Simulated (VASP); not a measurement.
# EuN (F-43m) in VASP: a series of runs

Runs on EuN. Level: PBEsol. Tasks: single point.

Program: VASP 6.6.1. These are calculated values, not measurements. Logs are shortened: lines on timing, memory, paths and dates and some standing lists are left out, and cuts for length are marked.

## (1) The crystal as given

The structure is cubic, space group F-43m (No. 216). Conventional cell: a = 5.305 Å, b = 5.305 Å, c = 5.305 Å, α = 90.00°, β = 90.00°, γ = 90.00°. Eu (site symmetry -43m) has 4 N at 2.30 Å as nearest neighbours. N (site symmetry -43m) has 4 Eu at 2.30 Å as nearest neighbours.

The cell comes from a database or a generator and needn't be the stable form of this composition.

## (2) Single point, PBEsol, collinear spin, typed start

INCAR

```
SYSTEM = EuN
ALGO = Normal ; EDIFF = 1E-6
ENCUT = 520 ; GGA = PS
ISIF = 2 ; ISMEAR = 0
ISPIN = 2 ; LASPH = .TRUE.
LCHARG = .FALSE. ; LMAXMIX = 6
LORBIT = 11 ; LREAL = .FALSE.
LWAVE = .FALSE. ; MAGMOM = 6.64 0
NBANDS = 22 ; NELM = 150
PREC = Accurate ; SIGMA = 0.05
```

KPOINTS

```
k-points
0
G
  10 10 10
  0 0 0
```

POSCAR

```
EuN
1.0
    0.0000000000      2.6524042479      2.6524042479
    2.6524042479      0.0000000000      2.6524042479
    2.6524042479      2.6524042479      0.0000000000
Eu N
1 1
Direct
    0.0000000000      0.0000000000      0.0000000000
    0.2500000000      0.2500000000      0.2500000000
```

Potentials or basis: VASP PAW PBE potentials, release 64 (Eu, N).

Launch:

```bash
> cat potpaw_PBE.64/Eu/POTCAR potpaw_PBE.64/N/POTCAR > POTCAR
> mpirun -np 1 vasp_std > vasp.out
```

OUTCAR:

```text
SYSTEM = EuN
   EDIFF = 1E-6
   ENCUT = 520
   GGA = PS
   ISIF = 2
   ISMEAR = 0
   ISPIN = 2
   LASPH = .TRUE.
   LORBIT = 11
   LREAL = .FALSE.
   NELM = 150
   PREC = Accurate

 ion  position               nearest neighbor table
   1  0.000  0.000  0.000-   2 2.30   2 2.30   2 2.30   2 2.30
   2  0.250  0.250  0.250-   1 2.30   1 2.30   1 2.30   1 2.30

  LATTYP: Found a face centered cubic cell.
 ALAT       =     5.3048084958

  Lattice vectors:

 A1 = (   0.0000000000,   2.6524042479,   2.6524042479)
 A2 = (   2.6524042479,   0.0000000000,   2.6524042479)
 A3 = (   2.6524042479,   2.6524042479,   0.0000000000)

Analysis of symmetry for initial positions (statically):
=====================================================================
 Subroutine PRICEL returns:
 Original cell was already a primitive cell.

 Routine SETGRP: Setting up the symmetry group for a
 face centered cubic supercell.

 Subroutine GETGRP returns: Found 24 space group operations
 (whereof 24 operations were pure point group operations)
 out of a pool of 48 trial point group operations.

The static configuration has the point symmetry T_d .

Analysis of symmetry for dynamics (positions and initial velocities):
=====================================================================
 Subroutine PRICEL returns:
 Original cell was already a primitive cell.

 Routine SETGRP: Setting up the symmetry group for a
 face centered cubic supercell.

 Subroutine GETGRP returns: Found 24 space group operations
 (whereof 24 operations were pure point group operations)
 out of a pool of 48 trial point group operations.

The dynamic configuration has the point symmetry T_d .

Analysis of structural, dynamic, and magnetic symmetry:
=====================================================================
 Subroutine PRICEL returns:
 Original cell was already a primitive cell.

 Routine SETGRP: Setting up the symmetry group for a
 face centered cubic supercell.

 Subroutine GETGRP returns: Found 24 space group operations
 (whereof 24 operations were pure point group operations)
 out of a pool of 48 trial point group operations.

The overall configuration has the point symmetry T_d .

 Subroutine INISYM returns: Found 24 space group operations
 (whereof 24 operations are pure point group operations),
 and found     1 'primitive' translations

----------------------------------------------------------------------------------------

                                     Primitive cell

  volume of cell :      37.3206

  direct lattice vectors                    reciprocal lattice vectors
     0.000000000  2.652404248  2.652404248    -0.188508219  0.188508219  0.188508219
     2.652404248  0.000000000  2.652404248     0.188508219 -0.188508219  0.188508219
     2.652404248  2.652404248  0.000000000     0.188508219  0.188508219 -0.188508219

  length of vectors
     3.751066060  3.751066060  3.751066060     0.326505812  0.326505812  0.326505812

  position of ions in fractional coordinates (direct lattice)
     0.000000000  0.000000000  0.000000000
     0.250000000  0.250000000  0.250000000

  ion indices of the primitive-cell ions
   primitive index   ion index
                 1           1
                 2           2

----------------------------------------------------------------------------------------

 KPOINTS: k-points

Automatic generation of k-mesh.
 Grid dimensions read from file:
 generate k-points for:   10   10   10

 Generating k-lattice:

  Cartesian coordinates                     Fractional coordinates (reciprocal lattice)
    -0.018850822  0.018850822  0.018850822     0.100000000  0.000000000  0.000000000
     0.018850822 -0.018850822  0.018850822     0.000000000  0.100000000  0.000000000
     0.018850822  0.018850822 -0.018850822     0.000000000  0.000000000  0.100000000

  Length of vectors
     0.032650581  0.032650581  0.032650581

  Shift w.r.t. Gamma in fractional coordinates (k-lattice)
     0.000000000  0.000000000  0.000000000

 Subroutine IBZKPT returns following result:
 ===========================================

 Found     47 irreducible k-points:

 Following reciprocal coordinates:
            Coordinates               Weight
  0.000000  0.000000  0.000000      1.000000
  0.100000  0.000000  0.000000      8.000000
  0.200000  0.000000  0.000000      8.000000
  0.300000  0.000000  0.000000      8.000000
  0.400000  0.000000  0.000000      8.000000
  0.500000  0.000000  0.000000      4.000000
[... 16 lines left out ...]
  0.300000  0.300000  0.000000      6.000000
  0.400000  0.300000  0.000000     24.000000
 [... further k-points ...]
   k-points           NKPTS =     47   k-points in BZ     NKDIM =     47   number of bands    NBANDS=     22
   number of dos      NEDOS =    301   number of ions     NIONS =      2
   total plane-waves  NPLWV =  21952
   dimension x,y,z NGX =    28 NGY =   28 NGZ =   28
   dimension x,y,z NGXF=    56 NGYF=   56 NGZF=   56
   ions per type =               1   1
   NGX,Y,Z   is equivalent  to a cutoff of  12.41, 12.41, 12.41 a.u.
   NGXF,Y,Z  is equivalent  to a cutoff of  24.82, 24.82, 24.82 a.u.
 SYSTEM =  EuN
   PREC   = accura    normal or accurate (medium, high low for compatibility)
   ISTART =      0    job   : 0-new  1-cont  2-samecut
   ICHARG =      2    charge: 1-file 2-atom 10-const
   ISPIN  =      2    spin polarized calculation?
   LNONCOLLINEAR =      F non collinear calculations
   LSORBIT =      F    spin-orbit coupling
   LASPH  =      T    aspherical Exc in radial PAW
   ENCUT  =  520.0 eV  38.22 Ry    6.18 a.u.   6.97  6.97  6.97*2*pi/ulx,y,z
   NELM   =    150;   NELMIN=  2; NELMDL= -5     # of ELM steps
   EDIFF  = 0.1E-05   stopping-criterion for ELM
   LREAL  =      F    real-space projection
   EDIFFG = 0.1E-04   stopping-criterion for IOM
   NSW    =      0    number of steps for IOM
   IBRION =     -1    ionic relax: 0-MD 1-quasi-New 2-CG
   NFREE  =      0    steps in history (QN), initial steepest desc. (CG)
   ISIF   =      2    stress and relaxation
   ISYM   =      2    0-nonsym 1-usesym 2-fastsym
   POTIM  = 0.5000    time-step for ionic-motion
   TEBEG  =    0.0;   TEEND  =   0.0 temperature during run
   PSTRESS=    0.0 pullay stress
   NELECT =      22.0000    total number of electrons
   NUPDOWN=      -1.0000    fix difference up-down
   EMIN   =  10.00;   EMAX   =-10.00  energy-range for DOS
   EFERMI =   0.00;   METHOD = LEGACY
   ISMEAR =     0;   SIGMA  =   0.05  broadening in eV -4-tet -1-fermi 0-gaus
   EFERMI_NEDOS =   21; number of points for ismear=-14 and -15
   IALGO  =     38    algorithm
   IMIX   =      4    mixing-type and parameters
     AMIX     =   0.40;   BMIX     =  1.00
     AMIX_MAG =   1.60;   BMIX_MAG =  1.00
  volume/ion in A,a.u.               =      18.66       125.93
  Fermi-wavevector in a.u.,A,eV,Ry     =   1.372670  2.593969 25.636394  1.884222
  Thomas-Fermi vector in A             =   2.498256
   LORBIT       =     11    0 simple, 1 ext, 2 COOP (PROOUT), +10 PAW based schemes
   GGA     = PS    functional components
   LHFCALC =     F    Hartree Fock is set to
   AEXX    =    0.0000 exact exchange contribution
   IVDW    =     0    specifies the selected vdW correction
   LEPSILON=     F    determine dielectric tensor
   LRPA    =     F    only Hartree local field effects (RPA)
 spin polarized calculation
 Gauss-broadening in eV      SIGMA  =   0.05
  energy-cutoff  :      520.00
  volume of cell :       37.32
 maximum number of plane-waves:      1018
   NGX = 13   NGY = 13   NGZ = 13

 number of electron      22.0000001 magnetization       6.0015100

 Free energy of the ion-electron system (eV)
  ---------------------------------------------------
  ext. energy  EPLUGINS =         0.00000000
  ---------------------------------------------------
  free energy    TOTEN  =       -22.09672868 eV

  energy without entropy =      -22.09184110  energy(sigma->0) =      -22.09428489

 E-fermi :   2.2893     XC(G=0): -10.5515

 val. band max:        2.2856225018   @ k =  -0.2000   0.2000   0.0000
 cond. band min:       2.2972319941   @ k =   0.4000   0.2000   0.1000
 fundamental gap:      0.0116094924
 Fermi energy:         2.2892944224

 spin component 1

 k-point     1 :       0.0000    0.0000    0.0000
  band No.  band energies     occupation
      1     -38.2111      1.00000
      2     -16.5230      1.00000
      3     -16.5230      1.00000
      4     -16.5230      1.00000
      5      -9.9268      1.00000
      6      -0.0105      1.00000
[... 14 lines left out ...]
     21      10.9004      0.00000
     22      16.3787      0.00000
[... 552 lines left out ...]
  band No.  band energies     occupation
      1     -38.1414      1.00000
      2     -17.3992      1.00000
      3     -16.7887      1.00000
      4     -16.7568      1.00000
      5      -8.8033      1.00000
      6      -0.7608      1.00000
[... 14 lines left out ...]
     21      11.5460      0.00000
     22      14.9401      0.00000

 [... further k-points ...]

 spin component 2

 k-point     1 :       0.0000    0.0000    0.0000
  band No.  band energies     occupation
      1     -35.4371      1.00000
      2     -14.4818      1.00000
      3     -14.4818      1.00000
      4     -14.4818      1.00000
      5     -10.3201      1.00000
      6      -0.0590      1.00000
[... 14 lines left out ...]
     21      11.6398      0.00000
     22      17.0182      0.00000
[... 552 lines left out ...]
  band No.  band energies     occupation
      1     -35.3444      1.00000
      2     -15.7722      1.00000
      3     -14.8253      1.00000
      4     -14.7830      1.00000
      5      -8.8921      1.00000
      6      -0.7221      1.00000
[... 14 lines left out ...]
     21      12.4029      0.00000
     22      15.6675      0.00000

 [... further k-points ...]
[... 5 lines left out ...]
  --------------------------------------------------------------------------------------
  -------------------------------------------------------------------------------------
  Total        0.0059378      0.0059378      0.0059378      0.0000000      0.0000000      0.0000000
  in kB        0.2549122      0.2549122      0.2549122      0.0000000      0.0000000      0.0000000
  external PRESSURE =       0.2549122 kB  Pullay stress =       0.0000000 kB

 VOLUME and BASIS-vectors are now :
 -----------------------------------------------------------------------------
  energy-cutoff  :      520.00
  volume of cell :       37.32
      direct lattice vectors                 reciprocal lattice vectors
     0.000000000  2.652404248  2.652404248    -0.188508219  0.188508219  0.188508219
     2.652404248  0.000000000  2.652404248     0.188508219 -0.188508219  0.188508219
     2.652404248  2.652404248  0.000000000     0.188508219  0.188508219 -0.188508219

 POSITION                                       TOTAL-FORCE (eV/Angst)
 -----------------------------------------------------------------------------------
      0.00000      0.00000      0.00000        -0.000000     -0.000000     -0.000000
      1.32620      1.32620      1.32620         0.000000      0.000000      0.000000
 -----------------------------------------------------------------------------------
    total drift:                                0.000000      0.000000      0.000000

  FREE ENERGIE OF THE ION-ELECTRON SYSTEM (eV)
  ---------------------------------------------------
  free  energy   TOTEN  =       -22.0967286800 eV

  energy  without entropy=      -22.0918411049  energy(sigma->0) =      -22.09428489

 total charge

# of ion       s       p       d       f       tot
--------------------------------------------------
    1        2.062   5.707   0.682   6.290  14.741
    2        1.271   2.372   0.000   0.000   3.642
--------------------------------------------------
tot          3.332   8.079   0.682   6.290  18.383

 magnetization (x)

# of ion       s       p       d       f       tot
--------------------------------------------------
    1       -0.004  -0.100   0.087   6.139   6.123
    2       -0.014  -0.297   0.000   0.000  -0.311
--------------------------------------------------
tot         -0.018  -0.397   0.087   6.139   5.812
```

Wall time 60 s (1 thread of Intel Xeon 6975P-C (Granite Rapids), shared host); peak memory 0.22 GiB.

Results:

* Free energy: -22.0967 eV
* Pressure: 0.0 GPa
* Band gap on the k mesh: none (metal or under the smearing width)
* Net moment: 6.00 μB per cell
* Site moments: Eu +6.12; N -0.31 μB
* Valence electrons inside the program's atomic spheres: Eu 14.74; N 3.64

Caveat: the PAW data sets were made with another functional, which shifts forces and pressure a little; spin-orbit coupling is left out, which moves the levels of the heavy elements; a cell with one magnetic atom can't hold antiferromagnetic order, which such compounds often take; without U or exact exchange the f levels are misplaced, which can shift volumes.

## (3) Single point, PBEsol, collinear spin, typed start

This run uses another cell than the first one, of 20.15 Å³/atom, 1.080 times its volume.

INCAR

```
ALGO = Normal
EDIFF = 1E-6
ENCUT = 520
GGA = PS
ISIF = 2
ISMEAR = 0
ISPIN = 2
LASPH = T
LCHARG = F
LMAXMIX = 6
LORBIT = 11
LREAL = F
LWAVE = F
MAGMOM = 6 0
NBANDS = 22
NELM = 150
PREC = Accurate
SIGMA = 0.05
```

KPOINTS

```
k-points
0
Gamma
  10 10 10
```

POSCAR

```
EuN
1.0
    0.0000000000      2.7211441947      2.7211441947
    2.7211441947      0.0000000000      2.7211441947
    2.7211441947      2.7211441947      0.0000000000
Eu N
1 1
Direct
    0.0000000000      0.0000000000      0.0000000000
    0.2500000000      0.2500000000      0.2500000000
```

Potentials or basis: VASP PAW PBE potentials, release 64 (Eu, N).

Launch:

```bash
> cat potpaw_PBE.64/Eu/POTCAR potpaw_PBE.64/N/POTCAR > POTCAR
> mpirun -np 1 vasp_std > vasp.out
```

Wall time 90 s (1 thread of Intel Xeon 6975P-C (Granite Rapids), shared host); peak memory 0.24 GiB.

Results (log left out):

* Free energy: -22.0424 eV
* Pressure: -5.9 GPa
* Band gap on the k mesh: none (metal or under the smearing width)
* Net moment: 6.00 μB per cell
* Site moments: Eu +6.16; N -0.33 μB
* Valence electrons inside the program's atomic spheres: Eu 14.66; N 3.60

Levels at points of the mesh, in eV from the Fermi level:
Spin up:
| k point | band 12 | band 13 | band 14 | band 15 | band 16 | band 17 |
| --- | --- | --- | --- | --- | --- | --- |
| (0.00, 0.00, 0.00) | -0.30 | -0.29 | -0.29 | -0.29 | 1.87 | 5.12 |
| (0.50, 0.00, 0.00) | -0.38 | -0.30 | -0.17 | -0.17 | 3.94 | 5.43 |
| (0.50, 0.50, 0.00) | -0.41 | -0.40 | 0.44 | 0.44 | 2.01 | 4.70 |
Spin down:
```tsv
k point	band 6	band 7	band 8	band 9	band 10	band 11
(0.00, 0.00, 0.00)	-2.06	-2.06	-2.06	1.42	4.05	4.05
(0.50, 0.00, 0.00)	-1.56	-1.56	-1.54	3.23	3.85	3.91
(0.50, 0.50, 0.00)	-2.87	-0.55	-0.55	2.75	3.67	3.94
```

Caveat: the PAW data sets were made with another functional, which shifts forces and pressure a little; spin-orbit coupling is left out, which moves the levels of the heavy elements; a cell with one magnetic atom can't hold antiferromagnetic order, which such compounds often take; without U or exact exchange the f levels are misplaced, which can shift volumes. With open d or f shells a metallic result of PBEsol can be an artefact of self-interaction; +U or a hybrid may open a gap.

## (4) Single point, PBEsol, collinear spin, typed start

This run uses another cell than the first one, of 19.33 Å³/atom, 1.036 times its volume.

INCAR

```
SYSTEM = EuN
  ALGO = Normal
  EDIFF = 1E-6
  ENCUT = 520
  GGA = PS
  ISIF = 2
  ISMEAR = 0
  ISPIN = 2
  LASPH = .TRUE.
  LCHARG = .TRUE.
  LELF = .TRUE.
  LMAXMIX = 6
  LORBIT = 11
  LREAL = .FALSE.
  LVHAR = .TRUE.
  LWAVE = .FALSE.
  MAGMOM = 6.71 0
  NBANDS = 22
  NELM = 150
  PREC = Accurate
  SIGMA = 0.05
```

KPOINTS

```
k-points
0
G
  10 10 10
  0 0 0
```

POSCAR

```
EuN
1.0
    0.0000000000      2.6837847690      2.6837847690
    2.6837847690      0.0000000000      2.6837847690
    2.6837847690      2.6837847690      0.0000000000
Eu N
1 1
Direct
    0.0000000000      0.0000000000      0.0000000000
    0.2500000000      0.2500000000      0.2500000000
```

Potentials or basis: VASP PAW PBE potentials, release 64 (Eu, N).

Launch:

```bash
> cat potpaw_PBE.64/Eu/POTCAR potpaw_PBE.64/N/POTCAR > POTCAR
> mpirun -np 1 vasp_std > vasp.out
```

OUTCAR:

```text
SYSTEM = EuN
   EDIFF = 1E-6
   ENCUT = 520
   GGA = PS
   ISIF = 2
   ISMEAR = 0
   ISPIN = 2
   LASPH = .TRUE.
   LORBIT = 11
   LREAL = .FALSE.
   NELM = 150
   PREC = Accurate

 ion  position               nearest neighbor table
   1  0.000  0.000  0.000-   2 2.32   2 2.32   2 2.32   2 2.32
   2  0.250  0.250  0.250-   1 2.32   1 2.32   1 2.32   1 2.32

  LATTYP: Found a face centered cubic cell.
 ALAT       =     5.3675695380

  Lattice vectors:

 A1 = (   0.0000000000,   2.6837847690,   2.6837847690)
 A2 = (   2.6837847690,   0.0000000000,   2.6837847690)
[... 1415 lines left out ...]

 VOLUME and BASIS-vectors are now :
 -----------------------------------------------------------------------------
  energy-cutoff  :      520.00
  volume of cell :       38.66
      direct lattice vectors                 reciprocal lattice vectors
     0.000000000  2.683784769  2.683784769    -0.186304061  0.186304061  0.186304061
     2.683784769  0.000000000  2.683784769     0.186304061 -0.186304061  0.186304061
     2.683784769  2.683784769  0.000000000     0.186304061  0.186304061 -0.186304061

 POSITION                                       TOTAL-FORCE (eV/Angst)
 -----------------------------------------------------------------------------------
      0.00000      0.00000      0.00000        -0.000000     -0.000000     -0.000000
      1.34189      1.34189      1.34189         0.000000      0.000000      0.000000
 -----------------------------------------------------------------------------------
    total drift:                                0.000000      0.000000      0.000000

  FREE ENERGIE OF THE ION-ELECTRON SYSTEM (eV)
  ---------------------------------------------------
  free  energy   TOTEN  =       -22.0866463795 eV

  energy  without entropy=      -22.0817119509  energy(sigma->0) =      -22.08417917

 total charge

# of ion       s       p       d       f       tot
--------------------------------------------------
    1        2.058   5.704   0.644   6.298  14.705
    2        1.268   2.354   0.000   0.000   3.622
--------------------------------------------------
tot          3.327   8.057   0.644   6.298  18.327

 magnetization (x)

# of ion       s       p       d       f       tot
--------------------------------------------------
    1       -0.004  -0.101   0.083   6.160   6.139
    2       -0.014  -0.306   0.000   0.000  -0.320
--------------------------------------------------
tot         -0.018  -0.407   0.083   6.160   5.818
```

Wall time 73 s (1 thread of Intel Xeon 6975P-C (Granite Rapids), shared host); peak memory 0.22 GiB.

Results:

```
Free energy                                           : -22.0866 eV
Pressure                                              : -2.8 GPa
Band gap on the k mesh                                : none (metal or under the smearing width)
Net moment                                            : 6.00 μB per cell
Site moments                                          : Eu +6.14; N -0.32 μB
Valence electrons inside the program's atomic spheres : Eu 14.71; N 3.62
```

Caveat: the PAW data sets were made with another functional, which shifts forces and pressure a little; spin-orbit coupling is left out, which moves the levels of the heavy elements; a cell with one magnetic atom can't hold antiferromagnetic order, which such compounds often take; without U or exact exchange the f levels are misplaced, which can shift volumes. The state reached can hang on the start; a lower one may exist.

[end of part 1 of 2]
